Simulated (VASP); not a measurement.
All values below come from PBEsol GGA, VASP's PBE PAW potentials (set 64) (plane waves; VASP).

VASP ran on this input.

**INCAR**
```
SYSTEM  =  VN
PREC  =  Accurate; ENCUT  =  520; LREAL  =  .FALSE.
LASPH  =  .TRUE.
EDIFF  =  1E-7; NELM  =  100; ALGO  =  Normal
LMAXMIX  =  4
ISMEAR  =  -5
GGA  =  PS
ISIF  =  2
LWAVE  =  .FALSE.; LCHARG  =  .TRUE.; LORBIT  =  11
NEDOS  =  601
```

**POSCAR**
```
VN
1
    0.0000000000     2.0379495295     2.0379495295
    2.0379495295     0.0000000000     2.0379495295
    2.0379495295     2.0379495295     0.0000000000
V N
1 1
Direct
  0.0000000000   0.0000000000   0.0000000000
  0.5000000000   0.5000000000   0.5000000000
```

**KPOINTS**
```
Automatic
0
Gamma
 17 17 17
```

POTCAR, in this order: V_sv N (PBE.64 set). Program: vasp_std.

Output

File OUTCAR:
```
 ion  position               nearest neighbor table
   1  0.000  0.000  0.000-   2 2.04   2 2.04   2 2.04   2 2.04   2 2.04   2 2.04
   2  0.500  0.500  0.500-   1 2.04   1 2.04   1 2.04   1 2.04   1 2.04   1 2.04
  LATTYP: Found a face centered cubic cell.
 ALAT       =     4.0758990590
 Subroutine PRICEL returns:
 Original cell was already a primitive cell.
 Subroutine GETGRP returns: Found 48 space group operations
The static configuration has the point symmetry O_h .
The dynamic configuration has the point symmetry O_h .
 Subroutine INISYM returns: Found 48 space group operations
 Subroutine IBZKPT returns following result:
 Found    165 irreducible k-points:

 Following reciprocal coordinates:
            Coordinates               Weight
  0.000000  0.000000  0.000000      1.000000
  0.058824  0.000000  0.000000      8.000000
  0.117647  0.000000  0.000000      8.000000
  0.176471  0.000000  0.000000      8.000000
  0.235294  0.000000  0.000000      8.000000
  0.294118  0.000000  0.000000      8.000000
  0.352941  0.000000  0.000000      8.000000
  0.411765  0.000000  0.000000      8.000000
  0.470588  0.000000  0.000000      8.000000
  0.058824  0.058824  0.000000      6.000000
  0.117647  0.058824  0.000000     24.000000
  0.176471  0.058824  0.000000     24.000000
  0.235294  0.058824  0.000000     24.000000
  0.294118  0.058824  0.000000     24.000000
  0.352941  0.058824  0.000000     24.000000
  0.411765  0.058824  0.000000     24.000000
  0.470588  0.058824  0.000000     24.000000
 -0.470588  0.058824  0.000000     24.000000
 -0.411765  0.058824  0.000000     24.000000
 -0.352941  0.058824  0.000000     24.000000
 -0.294118  0.058824  0.000000     24.000000
 -0.235294  0.058824  0.000000     24.000000
 -0.176471  0.058824  0.000000     24.000000
 -0.117647  0.058824  0.000000     24.000000
 -0.058824  0.058824  0.000000     12.000000
  0.117647  0.117647  0.000000      6.000000
  0.176471  0.117647  0.000000     24.000000
  0.235294  0.117647  0.000000     24.000000
  0.294118  0.117647  0.000000     24.000000
  0.352941  0.117647  0.000000     24.000000
  0.411765  0.117647  0.000000     24.000000
  0.470588  0.117647  0.000000     24.000000
 -0.470588  0.117647  0.000000     24.000000
 -0.411765  0.117647  0.000000     24.000000
 -0.352941  0.117647  0.000000     24.000000
 -0.294118  0.117647  0.000000     24.000000
 -0.235294  0.117647  0.000000     24.000000
 -0.176471  0.117647  0.000000     24.000000
 -0.117647  0.117647  0.000000     12.000000
  0.176471  0.176471  0.000000      6.000000
   k-points           NKPTS =    165   k-points in BZ     NKDIM =    165   number of bands    NBANDS=     13
   number of dos      NEDOS =    601   number of ions     NIONS =      2
   total plane-waves  NPLWV =  13824
   dimension x,y,z NGX =    24 NGY =   24 NGZ =   24
   dimension x,y,z NGXF=    48 NGYF=   48 NGZF=   48
   ions per type =               1   1
   PREC   = accura    normal or accurate (medium, high low for compatibility)
   ISTART =      0    job   : 0-new  1-cont  2-samecut
   ICHARG =      2    charge: 1-file 2-atom 10-const
   ISPIN  =      1    spin polarized calculation?
   LNONCOLLINEAR =      F non collinear calculations
   LSORBIT =      F    spin-orbit coupling
   INIWAV =      1    electr: 0-lowe 1-rand  2-diag
   ENCUT  =  520.0 eV  38.22 Ry    6.18 a.u.   5.36  5.36  5.36*2*pi/ulx,y,z
   NELM   =    100;   NELMIN=  2; NELMDL= -5     # of ELM steps
   EDIFF  = 0.1E-06   stopping-criterion for ELM
   LREAL  =      F    real-space projection
   NLSPLINE    = F    spline interpolate recip. space projectors
   LMAXMIX     =    4 max onsite mixed and CHGCAR
...
```

### OSZICAR
```
       N       E                     dE             d eps       ncg     rms          rms(c)
DAV:   1     0.146785805124E+03    0.14679E+03   -0.10060E+04  4298   0.157E+03
DAV:   2    -0.182968627997E+02   -0.16508E+03   -0.16030E+03  4610   0.428E+02
DAV:   3    -0.256441045301E+02   -0.73472E+01   -0.72684E+01  4672   0.925E+01
DAV:   4    -0.257481674994E+02   -0.10406E+00   -0.10347E+00  4935   0.106E+01
DAV:   5    -0.257493941956E+02   -0.12267E-02   -0.12220E-02  4773   0.104E+00    0.329E+01
DAV:   6    -0.215992158232E+02    0.41502E+01   -0.31312E+01  5513   0.738E+01    0.946E+00
DAV:   7    -0.207060717723E+02    0.89314E+00   -0.73983E+00  5085   0.352E+01    0.105E+01
DAV:   8    -0.206230624358E+02    0.83009E-01   -0.10350E+00  4548   0.157E+01    0.271E+00
DAV:   9    -0.205624419215E+02    0.60621E-01   -0.15602E-01  4898   0.612E+00    0.357E-01
DAV:  10    -0.205622309931E+02    0.21093E-03   -0.91321E-03  4460   0.116E+00    0.271E-01
DAV:  11    -0.205620898657E+02    0.14113E-03   -0.41239E-04  4485   0.292E-01    0.407E-02
DAV:  12    -0.205620951073E+02   -0.52416E-05   -0.15239E-05  4370   0.460E-02    0.343E-02
DAV:  13    -0.205620955467E+02   -0.43944E-06   -0.87017E-06  4385   0.430E-02    0.269E-03
DAV:  14    -0.205620961556E+02   -0.60892E-06   -0.26539E-07  3753   0.530E-03    0.158E-03
DAV:  15    -0.205620958756E+02    0.28004E-06   -0.26656E-08  2150   0.242E-03    0.802E-04
DAV:  16    -0.205620959524E+02   -0.76817E-07   -0.14041E-08  2160   0.171E-03
   1 F= -.20562096E+02 E0= -.20562096E+02  d E =0.000000E+00
```

**OUTCAR**
```
------------------------ aborting loop because EDIFF is reached ----------------------------------------
  FORCE on cell =-STRESS in cart. coord.  units (eV):
  Direction    XX          YY          ZZ          XY          YZ          ZX
  --------------------------------------------------------------------------------------
  Total       -0.0060305     -0.0060305     -0.0060305     -0.0000000     -0.0000000      0.0000000
  in kB       -0.5707564     -0.5707564     -0.5707564     -0.0000000     -0.0000000      0.0000000
  external PRESSURE =      -0.5707564 kB  Pullay stress =       0.0000000 kB
  volume of cell :       16.93
      direct lattice vectors                 reciprocal lattice vectors
     0.000000000  2.037949530  2.037949530    -0.245344643  0.245344643  0.245344643
     2.037949530  0.000000000  2.037949530     0.245344643 -0.245344643  0.245344643
     2.037949530  2.037949530  0.000000000     0.245344643  0.245344643 -0.245344643
  FREE ENERGIE OF THE ION-ELECTRON SYSTEM (eV)
  ---------------------------------------------------
  free  energy   TOTEN  =       -20.5620959524 eV

  energy  without entropy=      -20.5620959524  energy(sigma->0) =      -20.56209595

 total charge

# of ion       s       p       d       tot
------------------------------------------
    1        2.251   6.304   3.206  11.761
    2        1.240   2.521   0.000   3.762
--------------------------------------------------
tot          3.491   8.825   3.206  15.522
```
(Selected blocks of OUTCAR.)

For a metal the tetrahedron method with Blöchl corrections gives inexact stress and forces.

The compound is VN in the rock salt structure, which distorts at low temperature. It was relaxed first. The run is not spin-polarised, so no magnetic state was tried. VASP warned that the highest band is occupied, so more bands are needed.
